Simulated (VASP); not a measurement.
# VAs (Pm-3m) in VASP: a series of runs

Runs on VAs. Level: PBE. Tasks: single point.

Program: VASP 6.6.1. These are calculated values, not measurements. Logs are shortened: lines on timing, memory, paths and dates and some standing lists are left out, and cuts for length are marked.

## 1. The cell of the first run

The structure is cubic, space group Pm-3m (No. 221). The conventional cell has a = 3.068 Å, b = 3.068 Å, c = 3.068 Å, α = 90.00°, β = 90.00°, γ = 90.00°. V (site symmetry m-3m) has 8 As at 2.66 Å and 6 V at 3.07 Å within 3.5 Å. As (site symmetry m-3m) has 8 V at 2.66 Å and 6 As at 3.07 Å within 3.5 Å.

## 2. Single point, PBE, collinear spin, ferromagnetic start

The input, INCAR:

```
ALGO = Normal
EDIFF = 1E-6
ENCUT = 500
GGA = PE
GGA_COMPAT = F
ISIF = 2
ISMEAR = -1
ISPIN = 2
LASPH = T
LCHARG = T
LELF = T
LMAXMIX = 4
LORBIT = 11
LREAL = F
LVHAR = T
LWAVE = F
MAGMOM = 3.5 0
NBANDS = 20
NELM = 200
PREC = Accurate
SIGMA = 0.05
```

The input, KPOINTS:

```
k-points
0
Gamma
  9 9 9
```

The input, POSCAR:

```
VAs
1.0
    3.0681100000      0.0000000000      0.0000000000
    0.0000000000      3.0681100000      0.0000000000
    0.0000000000      0.0000000000      3.0681100000
V As
1 1
Direct
    0.0000000000      0.0000000000      0.0000000000
    0.5000000000      0.5000000000      0.5000000000
```

Potentials or basis: VASP PAW PBE potentials, release 64 (V_sv, As).

Command:

```console
cat potpaw_PBE.64/V_sv/POTCAR potpaw_PBE.64/As/POTCAR > POTCAR
mpirun -np 1 vasp_std > vasp.out
```

OUTCAR:

```text
EDIFF = 1E-6
   ENCUT = 500
   GGA = PE
   ISIF = 2
   ISMEAR = -1
   ISPIN = 2
   LASPH = T
   LORBIT = 11
   LREAL = F
   NELM = 200
   PREC = Accurate

 ion  position               nearest neighbor table
   1  0.000  0.000  0.000-   2 2.66   2 2.66   2 2.66   2 2.66   2 2.66   2 2.66   2 2.66   2 2.66

   2  0.500  0.500  0.500-   1 2.66   1 2.66   1 2.66   1 2.66   1 2.66   1 2.66   1 2.66   1 2.66

  LATTYP: Found a simple cubic cell.
 ALAT       =     3.0681100000

  Lattice vectors:

 A1 = (   3.0681100000,   0.0000000000,   0.0000000000)
 A2 = (   0.0000000000,   3.0681100000,   0.0000000000)
 A3 = (   0.0000000000,   0.0000000000,   3.0681100000)

Analysis of symmetry for initial positions (statically):
=====================================================================
 Subroutine PRICEL returns:
 Original cell was already a primitive cell.

 Routine SETGRP: Setting up the symmetry group for a
 simple cubic supercell.

 Subroutine GETGRP returns: Found 48 space group operations
 (whereof 48 operations were pure point group operations)
 out of a pool of 48 trial point group operations.

The static configuration has the point symmetry O_h .

Analysis of symmetry for dynamics (positions and initial velocities):
=====================================================================
 Subroutine PRICEL returns:
 Original cell was already a primitive cell.

 Routine SETGRP: Setting up the symmetry group for a
 simple cubic supercell.

 Subroutine GETGRP returns: Found 48 space group operations
 (whereof 48 operations were pure point group operations)
 out of a pool of 48 trial point group operations.

The dynamic configuration has the point symmetry O_h .

Analysis of structural, dynamic, and magnetic symmetry:
=====================================================================
 Subroutine PRICEL returns:
 Original cell was already a primitive cell.

 Routine SETGRP: Setting up the symmetry group for a
 simple cubic supercell.

 Subroutine GETGRP returns: Found 48 space group operations
 (whereof 48 operations were pure point group operations)
 out of a pool of 48 trial point group operations.

The overall configuration has the point symmetry O_h .

 Subroutine INISYM returns: Found 48 space group operations
 (whereof 48 operations are pure point group operations),
 and found     1 'primitive' translations

----------------------------------------------------------------------------------------

                                     Primitive cell

  volume of cell :      28.8810

  direct lattice vectors                    reciprocal lattice vectors
     3.068110000  0.000000000  0.000000000     0.325933555  0.000000000  0.000000000
     0.000000000  3.068110000  0.000000000     0.000000000  0.325933555  0.000000000
     0.000000000  0.000000000  3.068110000     0.000000000  0.000000000  0.325933555

  length of vectors
     3.068110000  3.068110000  3.068110000     0.325933555  0.325933555  0.325933555

  position of ions in fractional coordinates (direct lattice)
     0.000000000  0.000000000  0.000000000
     0.500000000  0.500000000  0.500000000

  ion indices of the primitive-cell ions
   primitive index   ion index
                 1           1
                 2           2

----------------------------------------------------------------------------------------

 KPOINTS: k-points

Automatic generation of k-mesh.
 Grid dimensions read from file:
 generate k-points for:    9    9    9

 Generating k-lattice:

  Cartesian coordinates                     Fractional coordinates (reciprocal lattice)
     0.036214839  0.000000000  0.000000000     0.111111111  0.000000000  0.000000000
     0.000000000  0.036214839  0.000000000     0.000000000  0.111111111  0.000000000
     0.000000000  0.000000000  0.036214839     0.000000000  0.000000000  0.111111111

  Length of vectors
     0.036214839  0.036214839  0.036214839

  Shift w.r.t. Gamma in fractional coordinates (k-lattice)
     0.000000000  0.000000000  0.000000000

 Subroutine IBZKPT returns following result:
 ===========================================

 Found     35 irreducible k-points:

 Following reciprocal coordinates:
            Coordinates               Weight
  0.000000  0.000000  0.000000      1.000000
  0.111111  0.000000  0.000000      6.000000
  0.222222  0.000000  0.000000      6.000000
  0.333333  0.000000  0.000000      6.000000
  0.444444  0.000000  0.000000      6.000000
  0.111111  0.111111  0.000000     12.000000
[... 16 lines left out ...]
  0.333333  0.333333  0.111111     24.000000
  0.444444  0.333333  0.111111     48.000000
 [... further k-points ...]
   k-points           NKPTS =     35   k-points in BZ     NKDIM =     35   number of bands    NBANDS=     20
   number of dos      NEDOS =    301   number of ions     NIONS =      2
   total plane-waves  NPLWV =  13824
   dimension x,y,z NGX =    24 NGY =   24 NGZ =   24
   dimension x,y,z NGXF=    48 NGYF=   48 NGZF=   48
   ions per type =               1   1
   NGX,Y,Z   is equivalent  to a cutoff of  13.00, 13.00, 13.00 a.u.
   NGXF,Y,Z  is equivalent  to a cutoff of  26.01, 26.01, 26.01 a.u.
 SYSTEM =  unknown system
   PREC   = accura    normal or accurate (medium, high low for compatibility)
   ISTART =      0    job   : 0-new  1-cont  2-samecut
   ICHARG =      2    charge: 1-file 2-atom 10-const
   ISPIN  =      2    spin polarized calculation?
   LNONCOLLINEAR =      F non collinear calculations
   LSORBIT =      F    spin-orbit coupling
   LASPH  =      T    aspherical Exc in radial PAW
   ENCUT  =  500.0 eV  36.75 Ry    6.06 a.u.   5.59  5.59  5.59*2*pi/ulx,y,z
   NELM   =    200;   NELMIN=  2; NELMDL= -5     # of ELM steps
   EDIFF  = 0.1E-05   stopping-criterion for ELM
   LREAL  =      F    real-space projection
   EDIFFG = 0.1E-04   stopping-criterion for IOM
   NSW    =      0    number of steps for IOM
   IBRION =     -1    ionic relax: 0-MD 1-quasi-New 2-CG
   NFREE  =      0    steps in history (QN), initial steepest desc. (CG)
   ISIF   =      2    stress and relaxation
   ISYM   =      2    0-nonsym 1-usesym 2-fastsym
   POTIM  = 0.5000    time-step for ionic-motion
   TEBEG  =    0.0;   TEEND  =   0.0 temperature during run
   PSTRESS=    0.0 pullay stress
   NELECT =      18.0000    total number of electrons
   NUPDOWN=      -1.0000    fix difference up-down
   EMIN   =  10.00;   EMAX   =-10.00  energy-range for DOS
   EFERMI =   0.00;   METHOD = LEGACY
   ISMEAR =    -1;   SIGMA  =   0.05  broadening in eV -4-tet -1-fermi 0-gaus
   EFERMI_NEDOS =   21; number of points for ismear=-14 and -15
   IALGO  =     38    algorithm
   IMIX   =      4    mixing-type and parameters
     AMIX     =   0.40;   BMIX     =  1.00
     AMIX_MAG =   1.60;   BMIX_MAG =  1.00
  volume/ion in A,a.u.               =      14.44        97.45
  Fermi-wavevector in a.u.,A,eV,Ry     =   1.398389  2.642572 26.606090  1.955492
  Thomas-Fermi vector in A             =   2.521552
   LORBIT       =     11    0 simple, 1 ext, 2 COOP (PROOUT), +10 PAW based schemes
   GGA     = PE    functional components
   LHFCALC =     F    Hartree Fock is set to
   AEXX    =    0.0000 exact exchange contribution
   IVDW    =     0    specifies the selected vdW correction
   LEPSILON=     F    determine dielectric tensor
   LRPA    =     F    only Hartree local field effects (RPA)
 spin polarized calculation
  energy-cutoff  :      500.00
  volume of cell :       28.88
 maximum number of plane-waves:       748
 NGX is ok and might be reduce to    24
   NGX = 11   NGY = 11   NGZ = 11

 number of electron      17.9999995 magnetization       0.0046978

 number of electron      17.9999995 magnetization      -0.0007672

 Free energy of the ion-electron system (eV)
  ---------------------------------------------------
  ext. energy  EPLUGINS =         0.00000000
  ---------------------------------------------------
  free energy    TOTEN  =       -14.06311080 eV

  energy without entropy =      -14.04271465  energy(sigma->0) =      -14.05291272

 E-fermi :   9.6363     XC(G=0): -12.2539

 val. band max:        9.6176684697   @ k =   0.3333   0.2222   0.2222
 cond. band min:       9.6670783392   @ k =   0.1111   0.1111   0.1111
 fundamental gap:      0.0494098695
 Fermi energy:         9.6362742335

 spin component 1

 k-point     1 :       0.0000    0.0000    0.0000
  band No.  band energies     occupation
      1     -54.7309      1.00000
      2     -28.5364      1.00000
      3     -28.5364      1.00000
      4     -28.5364      1.00000
      5      -4.7089      1.00000
      6       7.5758      1.00000
[... 12 lines left out ...]
     19      28.3860      0.00000
     20      29.2097      0.00000
[... 507 lines left out ...]
 k-point    24 :       0.4444    0.3333    0.1111
  band No.  band energies     occupation
      1     -54.7087      1.00000
      2     -28.6577      1.00000
      3     -28.6232      1.00000
      4     -28.5292      1.00000
      5      -1.5138      1.00000
      6       3.8540      1.00000
[... 12 lines left out ...]
     19      26.6491      0.00000
     20      28.3647      0.00000

 [... further k-points ...]

 spin component 2

 k-point     1 :       0.0000    0.0000    0.0000
  band No.  band energies     occupation
      1     -54.7317      1.00000
      2     -28.5371      1.00000
      3     -28.5371      1.00000
      4     -28.5371      1.00000
      5      -4.7089      1.00000
      6       7.5754      1.00000
[... 12 lines left out ...]
     19      28.3859      0.00000
     20      29.2097      0.00000
[... 507 lines left out ...]
 k-point    24 :       0.4444    0.3333    0.1111
  band No.  band energies     occupation
      1     -54.7094      1.00000
      2     -28.6584      1.00000
      3     -28.6240      1.00000
      4     -28.5299      1.00000
      5      -1.5137      1.00000
      6       3.8539      1.00000
[... 12 lines left out ...]
     19      26.6490      0.00000
     20      28.3646      0.00000

 [... further k-points ...]

------------------------ aborting loop because EDIFF is reached ----------------------------------------

  FORCE on cell =-STRESS in cart. coord.  units (eV):
  Direction    XX          YY          ZZ          XY          YZ          ZX
  --------------------------------------------------------------------------------------
  -------------------------------------------------------------------------------------
  Total        0.0568183      0.0568183      0.0568183      0.0000000      0.0000000     -0.0000000
  in kB        3.1519994      3.1519994      3.1519994      0.0000000      0.0000000     -0.0000000
  external PRESSURE =       3.1519994 kB  Pullay stress =       0.0000000 kB

 VOLUME and BASIS-vectors are now :
 -----------------------------------------------------------------------------
  energy-cutoff  :      500.00
  volume of cell :       28.88
      direct lattice vectors                 reciprocal lattice vectors
     3.068110000  0.000000000  0.000000000     0.325933555  0.000000000  0.000000000
     0.000000000  3.068110000  0.000000000     0.000000000  0.325933555  0.000000000
     0.000000000  0.000000000  3.068110000     0.000000000  0.000000000  0.325933555

 POSITION                                       TOTAL-FORCE (eV/Angst)
 -----------------------------------------------------------------------------------
      0.00000      0.00000      0.00000         0.000000      0.000000      0.000000
      1.53405      1.53405      1.53405         0.000000      0.000000      0.000000
 -----------------------------------------------------------------------------------
    total drift:                                0.000000      0.000000      0.000000

  FREE ENERGIE OF THE ION-ELECTRON SYSTEM (eV)
  ---------------------------------------------------
  free  energy   TOTEN  =       -14.0631108008 eV

  energy  without entropy=      -14.0427146492  energy(sigma->0) =      -14.05291272

 total charge

# of ion       s       p       d       tot
------------------------------------------
    1        2.219   6.160   3.134  11.513
    2        1.228   1.536   0.077   2.841
--------------------------------------------------
tot          3.447   7.697   3.210  14.354

 magnetization (x)

# of ion       s       p       d       tot
------------------------------------------
    1       -0.000  -0.000  -0.001  -0.001
    2        0.000   0.000  -0.000   0.000
--------------------------------------------------
tot          0.000   0.000  -0.001  -0.001
```

Run time: 40 s. Hardware: 1 thread of Intel Xeon 8481C, shared host; peak memory 0.16 GiB.

Results:

```yaml
Free_energy: -14.0631 eV
Pressure: 0.3 GPa
Band_gap_on_the_k_mesh: zero (filled and empty bands overlap)
Net_moment: 0.00 μB per cell
Valence_electrons_inside_the_program's_atomic_spheres: V 11.51; As 2.84
```

Levels at points of the mesh, in eV from the Fermi level:
Spin up:
| k point | band 5 | band 6 | band 7 | band 8 | band 9 | band 10 | band 11 | band 12 | band 13 | band 14 |
| --- | --- | --- | --- | --- | --- | --- | --- | --- | --- | --- |
| (0.00, 0.00, 0.00) | -14.35 | -2.06 | -2.06 | 0.73 | 0.73 | 0.73 | 0.90 | 0.90 | 0.90 | 6.42 |
Spin down:
```csv
k point,band 7,band 8,band 9,band 10,band 11,band 12
"(0.00, 0.00, 0.00)",-2.06,0.73,0.73,0.73,0.90,0.90
```

Caveat: the moments typed at the start vanished in this run.

## 3. Single point, PBE, collinear spin, ferromagnetic start

The input, INCAR:

```
ALGO = Normal ; EDIFF = 1E-6
ENCUT = 500 ; GGA = PE
GGA_COMPAT = False ; ISIF = 2
ISMEAR = -1 ; ISPIN = 2
LASPH = True ; LCHARG = False
LMAXMIX = 4 ; LORBIT = 11
LREAL = False ; LWAVE = False
MAGMOM = 1 0 ; NBANDS = 20
NELM = 200 ; NUPDOWN = 1.0
PREC = Accurate ; SIGMA = 0.05
```

The input, KPOINTS:

```
k-points
0
Gamma
  7 7 7
```

POSCAR is that of step 2.

Potentials or basis: VASP PAW PBE potentials, release 64 (V_sv, As).

Command:

```console
cat potpaw_PBE.64/V_sv/POTCAR potpaw_PBE.64/As/POTCAR > POTCAR
mpirun -np 1 vasp_std > vasp.out
```

Wall time 11 s (1 thread of Intel Xeon 8481C, shared host); peak memory 0.15 GiB.

It converged, with:

- Free energy: -13.9640 eV
- Pressure: 1.7 GPa
- Net moment: 1.00 μB per cell
- Site moments: V +0.88; As -0.02 μB
- Valence electrons inside the program's atomic spheres: V 11.53; As 2.83

Caveat: the total moment is fixed, so each spin has its own Fermi level and the state may be an excited one.

## 4. Single point, PBE, collinear spin, ferromagnetic start

The input, INCAR:

```
PREC = Accurate ; ENCUT = 500
EDIFF = 1E-6 ; ISMEAR = -1
SIGMA = 0.05 ; LREAL = False
LASPH = True ; NELM = 200
ALGO = Normal ; ISIF = 2
LWAVE = False ; LCHARG = False
ISPIN = 2 ; MAGMOM = 2 0
LORBIT = 11 ; NUPDOWN = 2.0
LMAXMIX = 4 ; GGA = PE
NBANDS = 20 ; GGA_COMPAT = False
```

The input, KPOINTS:

```
Automatic mesh
0
Gamma
  7 7 7
```

POSCAR is that of step 3.

Command:

```console
cat potpaw_PBE.64/V_sv/POTCAR potpaw_PBE.64/As/POTCAR > POTCAR
mpirun -np 1 vasp_std > vasp.out
```

Run time: 17 s. Hardware: 1 thread of Intel Xeon 8481C, shared host; peak memory 0.15 GiB.

Results (log left out):

| Property | Result |
| --- | --- |
| Free energy | -13.7249 eV |
| Pressure | 8.8 GPa |
| Net moment | 2.00 μB per cell |
| Site moments | V +1.75; As -0.04 μB |
| Valence electrons inside the program's atomic spheres | V 11.55; As 2.85 |

Caveat: the cell stands under pressure; the total moment is fixed, so each spin has its own Fermi level and the state may be an excited one.

## 5. Summary

| fixed moment (μB) | k mesh | pressure (GPa) | moment (μB) |
| --- | --- | --- | --- |
| - | 9 × 9 × 9 | 0.3 | 0.00 |
| 1.0 | 7 × 7 × 7 | 1.7 | 1.00 |
| 2.0 | 7 × 7 × 7 | 8.8 | 2.00 |

Alike in all rows: task single point; level PBE; potentials or basis VASP PAW PBE potentials, release 64 (V_sv, As); spin collinear, ferromagnetic start; cell as given; cutoff (eV) 500; smearing fermi-dirac 0.05 eV.

Caveats: the total moment is fixed, so each spin has its own Fermi level and the state may be an excited one (at least some runs); the moments typed at the start vanished in this run (at least some runs); the cell stands under pressure (at least some runs).

Total energies depend on the potentials used, so only differences within one code and one set of settings carry meaning.

The gap in the log of VASP goes by the Fermi energy; the results here count the filled bands.